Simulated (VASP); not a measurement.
A run of VASP 6.6.1:

INCAR

```
SYSTEM = NdN
PREC = Accurate
ENCUT = 520
EDIFF = 1E-7
ISMEAR = 0
SIGMA = 0.05
LREAL = .FALSE.
LASPH = .TRUE.
NELM = 150
ALGO = Normal
ISIF = 2
LWAVE = .FALSE.
LCHARG = .FALSE.
ISPIN = 2
MAGMOM = 2.63 0
LORBIT = 11
LMAXMIX = 6
LDAU = .TRUE.
LDAUTYPE = 2
LDAUL = 3 -1
LDAUU = 6 0
LDAUJ = 0 0
LDAUPRINT = 1
GGA = PS
```

The input KPOINTS:

```
Automatic mesh
0
G
  6 6 6
  0 0 0
```

The input POSCAR:

```
NdN
1.0
    3.3862792200      0.0000000000      0.0000000000
   -1.6931396100      2.9326038300      0.0000000000
    0.0000000000      0.0000000000      3.3048407500
Nd N
1 1
Direct
    0.0000000000      0.0000000000      0.0000000000
    0.6666666667      0.3333333333      0.5000000000
```

Potentials or basis: VASP PAW PBE potentials, release 64 (Nd, N).

The run is started by

```bash
$ cat potpaw_PBE.64/Nd/POTCAR potpaw_PBE.64/N/POTCAR > POTCAR
$ mpirun -np 1 vasp_std > vasp.out
```

Hardware: 1 thread of AMD EPYC 7R43 64-Core Processor (Zen 3) (shared host).

Task: Estimate the wall time of this run.

Result: Run time: 2.5 min on 1 thread of AMD EPYC 7R43 64-Core Processor (Zen 3), with other jobs on the host, peak memory 0.17 GiB. Counts: scf iterations 27, k points 28.
